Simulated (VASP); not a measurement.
Output of a VASP run:

**OUTCAR**
```
 ion  position               nearest neighbor table
   1  0.333  0.667  0.176-   4 2.48   7 2.50   7 2.50   7 2.50
   2  0.667  0.333  0.824-   3 2.48   8 2.50   8 2.50   8 2.50
   3  0.667  0.333  0.676-   2 2.48   5 2.50   5 2.50   5 2.50
   4  0.333  0.667  0.324-   1 2.48   6 2.50   6 2.50   6 2.50
   5  0.333  0.667  0.606-   3 2.50   3 2.50   3 2.50
   6  0.667  0.333  0.394-   4 2.50   4 2.50   4 2.50
   7  0.667  0.333  0.106-   1 2.50   1 2.50   1 2.50
   8  0.333  0.667  0.894-   2 2.50   2 2.50   2 2.50
  LATTYP: Found a hexagonal cell.
 ALAT       =     3.8295360000
 C/A-ratio  =     4.3804646307
 Subroutine PRICEL returns:
 Original cell was already a primitive cell.
 Subroutine GETGRP returns: Found 24 space group operations
The static configuration has the point symmetry D_3d.
 The point group associated with its full space group is D_6h.
The dynamic configuration has the point symmetry D_3d.
 Subroutine INISYM returns: Found 24 space group operations
 Subroutine IBZKPT returns following result:
 Found      7 irreducible k-points:

 Following reciprocal coordinates:
            Coordinates               Weight
  0.000000  0.000000  0.000000      1.000000
  0.166667  0.000000  0.000000      6.000000
  0.333333 -0.000000  0.000000      6.000000
  0.500000  0.000000  0.000000      3.000000
  0.166667  0.166667  0.000000      6.000000
  0.333333  0.166667  0.000000     12.000000
  0.333333  0.333333  0.000000      2.000000
   k-points           NKPTS =      7   k-points in BZ     NKDIM =      7   number of bands    NBANDS=     70
   number of dos      NEDOS =    301   number of ions     NIONS =      8
   total plane-waves  NPLWV =  55296
   dimension x,y,z NGX =    24 NGY =   24 NGZ =   96
   dimension x,y,z NGXF=    48 NGYF=   48 NGZF=  192
   ions per type =               4   4
   PREC   = accura    normal or accurate (medium, high low for compatibility)
   ISTART =      0    job   : 0-new  1-cont  2-samecut
   ICHARG =      2    charge: 1-file 2-atom 10-const
   ISPIN  =      1    spin polarized calculation?
   LNONCOLLINEAR =      F non collinear calculations
   LSORBIT =      F    spin-orbit coupling
   INIWAV =      1    electr: 0-lowe 1-rand  2-diag
   ENCUT  =  300.0 eV  22.05 Ry    4.70 a.u.   5.41  5.41 23.69*2*pi/ulx,y,z
   NELM   =    100;   NELMIN=  2; NELMDL= -5     # of ELM steps
   EDIFF  = 0.1E-05   stopping-criterion for ELM
   LREAL  =      F    real-space projection
   NLSPLINE    = F    spline interpolate recip. space projectors
   LMAXMIX     =    4 max onsite mixed and CHGCAR
   VOSKOWN=      0    Vosko Wilk Nusair interpolation
   EDIFFG = 0.1E-04   stopping-criterion for IOM
   NSW    =      0    number of steps for IOM
   NBLOCK =      1;   KBLOCK =      1    inner block; outer block
   IBRION =     -1    ionic relax: 0-MD 1-quasi-New 2-CG
   NFREE  =      0    steps in history (QN), initial steepest desc. (CG)
   ISIF   =      2    stress and relaxation
   ISYM   =      2    0-nonsym 1-usesym 2-fastsym
   TEIN   =    0.0    initial temperature
   TEBEG  =    0.0;   TEEND  =   0.0 temperature during run
   SMASS  =  -3.00    Nose mass-parameter (am)
   PSTRESS=    0.0 pullay stress
   NELECT =      76.0000    total number of electrons
   EFERMI =   0.00;   METHOD = LEGACY
   ISMEAR =     0;   SIGMA  =   0.01  broadening in eV -4-tet -1-fermi 0-gaus
   IALGO  =     38    algorithm
   LDIAG  =      T    sub-space diagonalisation (order eigenvalues)
   IMIX   =      4    mixing-type and parameters
     AMIX     =   0.40;   BMIX     =  1.00
     AMIX_MAG =   1.60;   BMIX_MAG =  1.00
     AMIN     =   0.10
   GGA     = PE    functional components
   VOSKOWN =     0    Vosko Wilk Nusair interpolation
   LHFCALC =     F    Hartree Fock is set to
   LHFONE  =     F    Hartree Fock one center treatment
   AEXX    =    0.0000 exact exchange contribution
   IVDW    =     0    specifies the selected vdW correction
   LEPSILON=     F    determine dielectric tensor
   LRPA    =     F    only Hartree local field effects (RPA)
  energy-cutoff  :      300.00
...
```

**OSZICAR**
```
       N       E                     dE             d eps       ncg     rms          rms(c)
DAV:   1     0.565577983481E+03    0.56558E+03   -0.22703E+04  1158   0.107E+03
DAV:   2     0.710462447393E+02   -0.49453E+03   -0.44656E+03  1036   0.345E+02
DAV:   3    -0.255521447585E+02   -0.96598E+02   -0.94053E+02  1224   0.112E+02
DAV:   4    -0.306831849552E+02   -0.51310E+01   -0.50974E+01  1146   0.285E+01
DAV:   5    -0.308164676389E+02   -0.13328E+00   -0.13319E+00  1208   0.446E+00    0.708E+00
DAV:   6    -0.303614576412E+02    0.45501E+00   -0.38932E-01  1432   0.832E+00    0.436E+00
DAV:   7    -0.303041055447E+02    0.57352E-01   -0.40591E-01  1120   0.232E+00    0.844E-01
DAV:   8    -0.303072615726E+02   -0.31560E-02   -0.56047E-02  1212   0.154E+00    0.397E-01
DAV:   9    -0.303096056364E+02   -0.23441E-02   -0.94788E-03  1120   0.602E-01    0.170E-01
DAV:  10    -0.303096763270E+02   -0.70691E-04   -0.14572E-03  1224   0.213E-01    0.656E-02
DAV:  11    -0.303099084977E+02   -0.23217E-03   -0.30735E-04  1176   0.596E-02    0.233E-02
DAV:  12    -0.303099417333E+02   -0.33236E-04   -0.33673E-05  1158   0.201E-02    0.185E-02
DAV:  13    -0.303099468542E+02   -0.51209E-05   -0.10753E-05  1024   0.150E-02    0.497E-03
DAV:  14    -0.303099471737E+02   -0.31947E-06   -0.80731E-07  1030   0.378E-03
   1 F= -.30309947E+02 E0= -.30309947E+02  d E =-.678118E-77
```

**OUTCAR**
```
------------------------ aborting loop because EDIFF is reached ----------------------------------------
  FORCE on cell =-STRESS in cart. coord.  units (eV):
  Direction    XX          YY          ZZ          XY          YZ          ZX
  --------------------------------------------------------------------------------------
  Total       -0.4348404     -0.4348402     -0.0945669      0.0000000     -0.0000000      0.0000000
  in kB       -3.2700261     -3.2700252     -0.7111489      0.0000000     -0.0000000      0.0000000
  external PRESSURE =      -2.4170667 kB  Pullay stress =       0.0000000 kB
  volume of cell :      213.05
      direct lattice vectors                 reciprocal lattice vectors
     3.829536000  0.000000000  0.000000000     0.261128241  0.150762481  0.000000000
    -1.914768000  3.316475000  0.000000000     0.000000000  0.301524962  0.000000000
     0.000000000  0.000000000 16.775147000     0.000000000  0.000000000  0.059611996
  FREE ENERGIE OF THE ION-ELECTRON SYSTEM (eV)
  ---------------------------------------------------
  free  energy   TOTEN  =       -30.3099471737 eV

  energy  without entropy=      -30.3099471737  energy(sigma->0) =      -30.30994717
```
(Selected blocks of OUTCAR.)

### POSCAR
```
GaSe
1
    3.8295360000     0.0000000000     0.0000000000
   -1.9147680000     3.3164750000     0.0000000000
    0.0000000000     0.0000000000    16.7751470000
Ga Se
4 4
Direct
  0.3333330000   0.6666670000   0.1761400000
  0.6666670000   0.3333330000   0.8238600000
  0.6666670000   0.3333330000   0.6761400000
  0.3333330000   0.6666670000   0.3238600000
  0.3333330000   0.6666670000   0.6061300000
  0.6666670000   0.3333330000   0.3938700000
  0.6666670000   0.3333330000   0.1061300000
  0.3333330000   0.6666670000   0.8938700000
```

**Question.** Write an INCAR and KPOINTS that could have produced this output.

**Answer.** Several could match; the one computed here: the input of the run itself, PBE GGA, plane waves, VASP's PBE PAW potentials (set 64).

**KPOINTS**
```
Regular mesh
0
gamma
6 6 1
```

INCAR:
```
! general
SYSTEM =GaSe
PREC   =Accurate
ENCUT  =300
LREAL  =.False.
LASPH  =.True.
NBANDS =70

! electronic loop
EDIFF  =1E-6
NELM   =100
ALGO   =Normal
LMAXMIX=4

! smearing
ISMEAR =0
SIGMA  =0.01

! functional
GGA    =PE

! ions
ISIF   =2

! output
LWAVE  =.False.
LCHARG =.False.
```

POTCAR, in this order: Ga_d Se (PBE.64 set). Program: vasp_std.

At this cut-off the stress carries a Pulay error, which pulls relaxed volumes low.

The structure comes from a computed database's GaSe entry, a phase known from measurement. The cell was not relaxed at this level. The run is one of a series of settings (NBANDS = 70 against the base run), some of them coarse on purpose.
